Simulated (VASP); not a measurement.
Computed with optB88-vdW, VASP's PBE PAW potentials (set 64) (plane waves; VASP).

Input for VASP

File POSCAR:
```
ZrS2
1
    1.8399217282    -3.1868379377     0.0000000000
    1.8399217282     3.1868379377     0.0000000000
    0.0000000000     0.0000000000     5.8271646462
Zr S
1 2
Direct
  0.0000000000   0.0000000000   0.0000000000
  0.3333330000   0.6666670000   0.2497033571
  0.6666670000   0.3333330000   0.7502966429
```

KPOINTS:
```
k-points along high-symmetry lines
10
Line-mode
Reciprocal
  0.000000   0.000000   0.000000 ! GAMMA
  0.500000  -0.000000   0.000000 ! M

  0.500000  -0.000000   0.000000 ! M
  0.333333   0.333333   0.000000 ! K

  0.333333   0.333333   0.000000 ! K
  0.000000   0.000000   0.000000 ! GAMMA

  0.000000   0.000000   0.000000 ! GAMMA
  0.000000   0.000000   0.500000 ! A

  0.000000   0.000000   0.500000 ! A
  0.500000  -0.000000   0.500000 ! L

  0.500000  -0.000000   0.500000 ! L
  0.333333   0.333333   0.500000 ! H

  0.333333   0.333333   0.500000 ! H
  0.000000   0.000000   0.500000 ! A

  0.500000  -0.000000   0.500000 ! L
  0.500000  -0.000000   0.000000 ! M

  0.333333   0.333333   0.500000 ! H
  0.333333   0.333333   0.000000 ! K
```

**INCAR**
```
AGGAC = 0.0
ISMEAR = 0
ALGO = Normal
NELM = 100
EDIFF = 1E-7   # SCF stop (eV)
SIGMA = 0.05
GGA = BO
PARAM2 = 0.22
LUSE_VDW = .True.
LORBIT = 11   # lm-projected
LWAVE = .False.
PREC = Accurate
PARAM1 = 0.1833333333
LCHARG = .False.
LASPH = .True.   # aspherical one-centre terms
ENCUT = 520
SYSTEM = ZrS2
LMAXMIX = 4   # l cut-off of mixed one-centre charges
LREAL = .False.
ICHARG = 11   # fixed density
```

POTCAR, in this order: Zr_sv S (PBE.64 set). Program: vasp_std. Read from the step before: CHGCAR.

The resulting files:

OSZICAR:
```
       N       E                     dE             d eps       ncg     rms          rms(c)
DAV:   1     0.177923311335E+03    0.17792E+03   -0.12388E+04  2880   0.139E+03
DAV:   2    -0.545964760518E+01   -0.18338E+03   -0.18145E+03  3864   0.319E+02
DAV:   3    -0.151171719324E+02   -0.96575E+01   -0.96092E+01  5256   0.652E+01
DAV:   4    -0.152991916037E+02   -0.18202E+00   -0.18198E+00  3776   0.842E+00
DAV:   5    -0.153055578431E+02   -0.63662E-02   -0.63660E-02  4728   0.116E+00
DAV:   6    -0.153056282735E+02   -0.70430E-04   -0.70430E-04  3800   0.154E-01
DAV:   7    -0.153056310774E+02   -0.28039E-05   -0.28039E-05  4736   0.203E-02
DAV:   8    -0.153056311148E+02   -0.37384E-07   -0.37361E-07  3864   0.294E-03
   1 F= -.15305631E+02 E0= -.15305631E+02  d E =-.111945E-15
```

OUTCAR:
```
 val. band max:        4.6090938421   @ k =   0.0556   0.0000   0.0000

 cond. band min:       5.4277516215   @ k =   0.5000   0.0000   0.5000



 k-point     1 :       0.0000    0.0000    0.0000
  band No.  band energies     occupation
      1     -44.6205      2.00000
      2     -22.6570      2.00000
      3     -22.5216      2.00000
      4     -22.5216      2.00000
      5      -8.1516      2.00000
      6      -6.6710      2.00000
      7       0.1218      2.00000
      8       1.7497      2.00000
      9       1.7497      2.00000
     10       4.4011      2.00000
     11       4.4011      2.00000
     12       4.6075      2.00000
     13       6.0532      0.00000
     14       6.0533      0.00000
     15       6.8052      0.00000
     16       9.2903      0.00000

 k-point     2 :       0.0556    0.0000    0.0000
  band No.  band energies     occupation
      1     -44.6200      2.00000
      2     -22.6554      2.00000
      3     -22.5292      2.00000
      4     -22.5232      2.00000
      5      -8.1203      2.00000
      6      -6.6796      2.00000
      7       0.1652      2.00000
      8       1.7197      2.00000
      9       1.7692      2.00000
     10       4.1730      2.00000
     11       4.3014      2.00000
     12       4.6091      2.00000
     13       6.1024      0.00000
     14       6.1659      0.00000
     15       6.8342      0.00000
     16       9.1873      0.00000

 k-point     3 :       0.1111    0.0000    0.0000
  band No.  band energies     occupation
      1     -44.6185      2.00000
      2     -22.6508      2.00000
      3     -22.5509      2.00000
      4     -22.5279      2.00000
      5      -8.0290      2.00000
      6      -6.7040      2.00000
      7       0.2927      2.00000
      8       1.6461      2.00000
      9       1.8240      2.00000
     10       3.6354      2.00000
     11       4.0719      2.00000
     12       4.5827      2.00000
     13       6.1386      0.00000
     14       6.4293      0.00000
...
```

The density is held fixed in this step, so its total energy and stress have no physical meaning.

The compound is ZrS2 in the 1T layered structure. It was relaxed first.
